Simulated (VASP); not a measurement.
Method: PBE GGA, VASP's PBE PAW potentials (set 64) (plane waves; VASP 6.6.1).

The input files of a VASP run:

### INCAR
```
! general
SYSTEM =Gd
PREC   =Accurate
ENCUT  =480
LREAL  =.False.
LASPH  =.True.

! electronic loop
EDIFF  =1E-7
NELM   =100
ALGO   =Normal
LMAXMIX=6

! smearing
ISMEAR =1
SIGMA  =0.1

! functional
GGA    =PE

! ions
ISIF   =2

! output
LWAVE  =.False.
LCHARG =.False.
```

KPOINTS:
```
Automatic mesh
0
Gamma
10 10 6
0 0 0
```

### POSCAR
```
Gd
1
    1.8273845552    -3.1967739011     0.0000000000
    1.8273845552     3.1967739011     0.0000000000
    0.0000000000     0.0000000000     5.7100685706
Gd
2
Direct
  0.3333330000   0.6666670000   0.2500000000
  0.6666670000   0.3333330000   0.7500000000
```

POTCAR, in this order: Gd_3 (PBE.64 set). Program: vasp_std.

The resulting files:

### OSZICAR
```
       N       E                     dE             d eps       ncg     rms          rms(c)
DAV:   1     0.369827219088E+02    0.36983E+02   -0.85614E+03  3224   0.115E+03
DAV:   2    -0.752245343053E+01   -0.44505E+02   -0.43411E+02  3654   0.225E+02
DAV:   3    -0.912498947755E+01   -0.16025E+01   -0.15005E+01  4293   0.262E+01
DAV:   4    -0.915455866798E+01   -0.29569E-01   -0.29405E-01  3901   0.372E+00
DAV:   5    -0.915543650910E+01   -0.87784E-03   -0.87762E-03  4861   0.470E-01    0.227E+01
DAV:   6    -0.915524880065E+01    0.18771E-03   -0.22219E-02  3509   0.120E+00    0.136E+01
DAV:   7    -0.916319954680E+01   -0.79507E-02   -0.40440E-02  3549   0.161E+00    0.210E-01
DAV:   8    -0.916287169638E+01    0.32785E-03   -0.22731E-03  3714   0.355E-01    0.590E-02
DAV:   9    -0.916288196338E+01   -0.10267E-04   -0.21585E-04  4137   0.107E-01    0.373E-02
DAV:  10    -0.916287642544E+01    0.55379E-05   -0.30518E-05  3762   0.389E-02    0.424E-02
DAV:  11    -0.916287826633E+01   -0.18409E-05   -0.51739E-06  3564   0.162E-02    0.435E-03
DAV:  12    -0.916287834859E+01   -0.82264E-07   -0.28758E-07  3899   0.359E-03
   1 F= -.91628783E+01 E0= -.91634614E+01  d E =0.174929E-02
```

### OUTCAR
```
------------------------ aborting loop because EDIFF is reached ----------------------------------------
  FORCE on cell =-STRESS in cart. coord.  units (eV):
  Direction    XX          YY          ZZ          XY          YZ          ZX
  --------------------------------------------------------------------------------------
  Total       -0.0633062     -0.3016893     -0.1210798      0.0000000      0.0000000      0.0000000
  in kB       -1.5203514     -7.2453163     -2.9078302      0.0000000      0.0000000      0.0000000
  external PRESSURE =      -3.8911660 kB  Pullay stress =       0.0000000 kB
  volume of cell :       66.71
      direct lattice vectors                 reciprocal lattice vectors
     1.827384555 -3.196773901  0.000000000     0.273615096 -0.156407683  0.000000000
     1.827384555  3.196773901  0.000000000     0.273615096  0.156407683  0.000000000
     0.000000000  0.000000000  5.710068571     0.000000000  0.000000000  0.175129245
 POSITION                                       TOTAL-FORCE (eV/Angst)
 -----------------------------------------------------------------------------------
      1.82738      1.06559      1.42752         0.000000     -0.012137      0.000000
      1.82738     -1.06559      4.28255         0.000000      0.012137      0.000000
 -----------------------------------------------------------------------------------
    total drift:                                0.000000     -0.000000      0.000000
  FREE ENERGIE OF THE ION-ELECTRON SYSTEM (eV)
  ---------------------------------------------------
  free  energy   TOTEN  =        -9.1628783486 eV

  energy  without entropy=       -9.1646276362  energy(sigma->0) =       -9.16346144
```
(Selected blocks of OUTCAR.)

The 4f electrons are frozen in the core of the lanthanide potential, so 4f levels, which can set the real gap, and their magnetism are missing.

The compound is Gd in the hcp structure. This cell was strained or had an atom moved on purpose.
